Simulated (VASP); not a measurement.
Ag₂O (cuprite) relaxed at rising pressure, in one space group throughout; other phases were not tried. The pressures are those reached. All values below come from LDA (Ceperley-Alder, Perdew-Zunger), VASP's LDA PAW potentials (set 64) (plane waves; VASP).

```
P (GPa)  V (Å³/atom)  k-mesh
-------  -----------  ------
-0.15         16.647   5×5×5
4.95          15.925   5×5×5
9.95          15.367   5×5×5
20.02         14.505   5×5×5
29.98         13.856   5×5×5
```

Problem. Fit an equation of state and predict the volume at 44.84 GPa.

Solution. Least squares on the third-order Birch-Murnaghan form, P = (3B0/2)(y⁷ − y⁵)[1 + (3/4)(B′ − 4)(y² − 1)] with y = (V0/V)^(1/3), gives V0 = 16.621 Å³/atom, B0 = 104 GPa and B′ = 5.0, and so 13.117 Å³/atom. The run gave 13.114 Å³/atom, -0.0 % from the fit.

Pressures at which the relaxation failed are left out.

The compound is Ag2O in the cuprite structure.
